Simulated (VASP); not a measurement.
VASP runs on CoGe (space group P2_13) share one base input (PBEsol GGA, plane waves, VASP's PBE PAW potentials (set 64)) and change the settings named in each case.

### POSCAR
```
CoGe
1.0
  4.5794700000   0.0000000000   0.0000000000
  0.0000000000   4.5794700000   0.0000000000
  0.0000000000   0.0000000000   4.5794700000
Co Ge
4 4
Cart
  0.6266088801   0.6266088801   0.6266088801
  1.6631261199   3.9528611199   2.9163438801
  2.9163438801   1.6631261199   3.9528611199
  3.9528611199   2.9163438801   1.6631261199
  3.8458847007   3.8458847007   3.8458847007
  3.0233202993   0.7335852993   1.5561497007
  1.5561497007   3.0233202993   0.7335852993
  0.7335852993   1.5561497007   3.0233202993
```

### INCAR
```
PREC  =  Accurate
ISIF  =  2   ! forces and stress, cell fixed
LCHARG  =  .False.
LREAL  =  .False.   ! projection in real space or not
ISMEAR  =  0
NELM  =  100
LWAVE  =  .False.
SYSTEM  =  CoGe
LMAXMIX  =  4   ! l cut-off of mixed one-centre charges
ALGO  =  Normal
ENCUT  =  300
GGA  =  PS   ! PBEsol
EDIFF  =  1E-6   ! SCF stop (eV)
SIGMA  =  0.1   ! width (eV)
LASPH  =  .True.   ! aspherical one-centre terms
```

### KPOINTS
```
Automatic mesh
0
Gamma
5 5 5
0 0 0
```

POTCAR, in this order: Co Ge_d (PBE.64 set). Program: vasp_std.

```json
[
 {"change": "base run", "E(σ→0) (eV/atom)": "-6.6436", "pressure (GPa)": "-2.45", "largest force (eV/Å)": "0.039", "−TS (eV)": "-0.0131"},
 {"change": "GGA removed, POTCAR Co Ge_d (LDA.64 set)", "E(σ→0) (eV/atom)": "-7.0061", "pressure (GPa)": "-7.70", "largest force (eV/Å)": "0.072", "−TS (eV)": "-0.0134"},
 {"change": "GGA_COMPAT = .FALSE., LNONCOLLINEAR = .TRUE., LSORBIT = .TRUE., MAGMOM = 0.0 0.0 0.0 0.0 0.0 0.0 0.0 0.0 0.0 0.0 0.0 0.0 0.0 0.0 0.0 0.0 0.0 0.0 0.0 0.0 0.0 0.0 0.0 0.0, program vasp_ncl", "E(σ→0) (eV/atom)": "-6.6514", "pressure (GPa)": "-2.25", "largest force (eV/Å)": "0.039", "−TS (eV)": "-0.0129"},
 {"change": "KPOINTS 3×3×3 Γ-centred mesh", "E(σ→0) (eV/atom)": "-6.6518", "pressure (GPa)": "-2.36", "largest force (eV/Å)": "0.040", "−TS (eV)": "-0.0092"}
]
```
 Energies of different potentials or functionals have different zeros.  At 300 eV the pressure can carry a Pulay error.

Left out are runs that ran out of time, are held back, or changed the cell or the kind of run, fixed moments of cells without a moment, rows past the twelfth, gaps on odd meshes, pressures of charged cells and columns that move by less than the noise.

The structure comes from a computed database's CoGe entry; how it stands against other phases isn't given here. The cell was not relaxed at this level.
